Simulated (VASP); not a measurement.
# CuRe3 (Pm-3m) in VASP: further runs, part 3 of 3

VASP 6.6.1. Earlier steps stand in the parts before.

### 6 Single point, PBE (species swapped into the TaCo3 type (Pm-3m, No. 221))

Input file INCAR:

```
PREC = Accurate ; ENCUT = 520
EDIFF = 1E-7 ; ISMEAR = 0
SIGMA = 0.1 ; LREAL = F
LASPH = T ; NELM = 100
ALGO = Normal ; ISIF = 2
LWAVE = F ; LCHARG = F
GGA = PE ; NBANDS = 24
```

Input file KPOINTS:

```
regular mesh
0
Gamma
  4 4 4
```

Input file POSCAR:

```
CuRe3
1.0
    4.0236361700      0.0000000000      0.0000000000
    0.0000000000      4.0236361700      0.0000000000
    0.0000000000      0.0000000000      4.0236361700
Cu Re
1 3
Direct
    0.0000000000      0.0000000000      0.0000000000
    0.0000000000      0.5000000000      0.5000000000
    0.5000000000      0.0000000000      0.5000000000
    0.5000000000      0.5000000000      0.0000000000
```

Potentials or basis: VASP PAW PBE potentials, release 64 (Cu, Re).

Command:

```
cat potpaw_PBE.64/Cu/POTCAR potpaw_PBE.64/Re/POTCAR > POTCAR
mpirun -np 1 vasp_std > vasp.out
```

OUTCAR:

```text
PREC = Accurate
   ENCUT = 520
   EDIFF = 1E-7
   ISMEAR = 0
   LREAL = F
   LASPH = T
   NELM = 100
   ISIF = 2
   GGA = PE

 ion  position               nearest neighbor table
   1  0.000  0.000  0.000-   2 2.85   3 2.85   4 2.85   2 2.85   3 2.85   2 2.85   4 2.85   2 2.85
                             3 2.85   4 2.85   3 2.85   4 2.85
   2  0.000  0.500  0.500-   1 2.85   3 2.85   4 2.85   1 2.85   4 2.85   1 2.85   3 2.85   1 2.85
                             3 2.85   4 2.85   4 2.85   3 2.85
   3  0.500  0.000  0.500-   1 2.85   2 2.85   4 2.85   1 2.85   4 2.85   2 2.85   4 2.85   4 2.85
                             1 2.85   2 2.85   1 2.85   2 2.85
   4  0.500  0.500  0.000-   1 2.85   2 2.85   3 2.85   2 2.85   3 2.85   1 2.85   3 2.85   3 2.85
                             1 2.85   2 2.85   2 2.85   1 2.85

  LATTYP: Found a simple cubic cell.
 ALAT       =     4.0236361700

  Lattice vectors:

 A1 = (   4.0236361700,   0.0000000000,   0.0000000000)
 A2 = (   0.0000000000,   4.0236361700,   0.0000000000)
 A3 = (   0.0000000000,   0.0000000000,   4.0236361700)

Analysis of symmetry for initial positions (statically):
=====================================================================
 Subroutine PRICEL returns:
[... 165 lines left out ...]
 cond. band min:       6.6854668878   @ k =   0.5000   0.0000   0.0000
 fundamental gap:      0.0868571416
 Fermi energy:         6.6645515413

 k-point     1 :       0.0000    0.0000    0.0000
  band No.  band energies     occupation
      1      -2.6603      2.00000
      2       0.4239      2.00000
      3       1.2960      2.00000
      4       1.2960      2.00000
      5       1.6603      2.00000
      6       1.6603      2.00000
[... 259 lines left out ...]
     23       9.5468      0.00000
     24       9.5468      0.00000

------------------------ aborting loop because EDIFF is reached ----------------------------------------

  FORCE on cell =-STRESS in cart. coord.  units (eV):
  Direction    XX          YY          ZZ          XY          YZ          ZX
  --------------------------------------------------------------------------------------
  -------------------------------------------------------------------------------------
  Total      -12.9682309    -12.9682309    -12.9682309     -0.0000000      0.0000000     -0.0000000
  in kB     -318.9592547   -318.9592547   -318.9592547     -0.0000000      0.0000000     -0.0000000
  external PRESSURE =    -318.9592547 kB  Pullay stress =       0.0000000 kB

 VOLUME and BASIS-vectors are now :
 -----------------------------------------------------------------------------
  energy-cutoff  :      520.00
  volume of cell :       65.14
      direct lattice vectors                 reciprocal lattice vectors
     4.023636170  0.000000000  0.000000000     0.248531417  0.000000000  0.000000000
     0.000000000  4.023636170  0.000000000     0.000000000  0.248531417  0.000000000
     0.000000000  0.000000000  4.023636170     0.000000000  0.000000000  0.248531417

 POSITION                                       TOTAL-FORCE (eV/Angst)
 -----------------------------------------------------------------------------------
      0.00000      0.00000      0.00000         0.000000      0.000000      0.000000
      0.00000      2.01182      2.01182         0.000000      0.000000      0.000000
      2.01182      0.00000      2.01182         0.000000      0.000000      0.000000
      2.01182      2.01182      0.00000         0.000000      0.000000      0.000000
 -----------------------------------------------------------------------------------
    total drift:                                0.000000      0.000000     -0.000000

  FREE ENERGIE OF THE ION-ELECTRON SYSTEM (eV)
  ---------------------------------------------------
  free  energy   TOTEN  =       -39.0560715148 eV

  energy  without entropy=      -39.0420409324  energy(sigma->0) =      -39.04905622
```

OSZICAR:

```text
N       E                     dE             d eps       ncg     rms          rms(c)
DAV:   1     0.196031160761E+03    0.19603E+03   -0.13897E+04   840   0.176E+03
DAV:   2    -0.176534686722E+02   -0.21368E+03   -0.19649E+03   848   0.601E+02
DAV:   3    -0.418499957868E+02   -0.24197E+02   -0.20057E+02   944   0.198E+02
DAV:   4    -0.433532935862E+02   -0.15033E+01   -0.14254E+01   880   0.363E+01
DAV:   5    -0.434342575343E+02   -0.80964E-01   -0.79625E-01   928   0.107E+01    0.400E+01
DAV:   6    -0.465911588398E+02   -0.31569E+01   -0.58695E+01   728   0.263E+02    0.208E+01
DAV:   7    -0.391966003687E+02    0.73946E+01   -0.24332E+01   808   0.927E+01    0.497E+00
DAV:   8    -0.392346644743E+02   -0.38064E-01   -0.24989E+00   960   0.441E+01    0.429E+00
DAV:   9    -0.392371546179E+02   -0.24901E-02   -0.22616E+00   904   0.546E+01    0.332E+00
DAV:  10    -0.390534310152E+02    0.18372E+00   -0.55615E-01   832   0.291E+01    0.441E-01
DAV:  11    -0.390611804888E+02   -0.77495E-02   -0.71328E-02   920   0.808E+00    0.630E-01
DAV:  12    -0.390559780375E+02    0.52025E-02   -0.19585E-02   944   0.516E+00    0.488E-02
DAV:  13    -0.390561201608E+02   -0.14212E-03   -0.16833E-03   800   0.400E-01    0.650E-02
DAV:  14    -0.390560794576E+02    0.40703E-04   -0.76326E-05   960   0.281E-01    0.260E-02
DAV:  15    -0.390560709340E+02    0.85236E-05   -0.26750E-05   944   0.180E-01    0.341E-03
DAV:  16    -0.390560715971E+02   -0.66311E-06   -0.61384E-06   872   0.193E-02    0.111E-03
DAV:  17    -0.390560715148E+02    0.82331E-07   -0.10385E-07   472   0.975E-03
   1 F= -.39056072E+02 E0= -.39049056E+02  d E =-.140306E-01
```

stdout:

```text
POSCAR found type information on POSCAR CuRe
 POSCAR found :  2 types and       4 ions
 scaLAPACK will be used
 LDA part: xc-table for (Slater+PW92), standard interpolation
 POSCAR, INCAR and KPOINTS ok, starting setup
 FFT: planning ... GRIDC
 FFT: planning ... GRID_SOFT
 FFT: planning ... GRID
 WAVECAR not read
 entering main loop
```

It took 24 s on 1 thread of Intel Xeon Platinum 8259CL at 2.50GHz (Skylake/Cascade Lake), shared host; peak memory 0.17 GiB.

What came out:

```yaml
Free_energy: -39.0561 eV
Pressure: -31.9 GPa
Band_gap_on_the_k_mesh: none (metal or under the smearing width)
```

Caveat: the k mesh is coarse (spacing up to 0.39 Å⁻¹), so the values aren't converged; the pressure on the cell as given is tens of GPa. The run has no spin-orbit coupling, so splittings on Re are missing.

### 7 Overview

```csv
task,cell,k mesh,cutoff (eV),mesh quality,gap on the mesh (eV),pressure (GPa),relaxed volume (Å³/atom)
single point,"species swapped into the TaCo3 type (Pm-3m, No. 221)",12 × 12 × 12,520,not flagged,none,0.0,-
relaxation of cell and atoms,"relaxed from: species swapped into the TaCo3 type (Pm-3m, No. 221)",12 × 12 × 12,600,not flagged,none,0.1,14.19
single point,"species swapped into the TaCo3 type (Pm-3m, No. 221)",4 × 4 × 4,520,coarse,none,-31.9,-
relaxation of cell and atoms,"relaxed from: species swapped into the TaCo3 type (Pm-3m, No. 221)",4 × 4 × 4,600,coarse,none,0.1,14.16
```

Alike in all rows: level PBE; potentials or basis VASP PAW PBE potentials, release 64 (Cu, Re); no spin polarisation; smearing gaussian 0.1 eV.

Caveats: some runs use coarse meshes; the pressure on the cell as given is tens of GPa (some runs).

Total energies depend on the potentials used, so only differences within one code and one set of settings carry meaning.
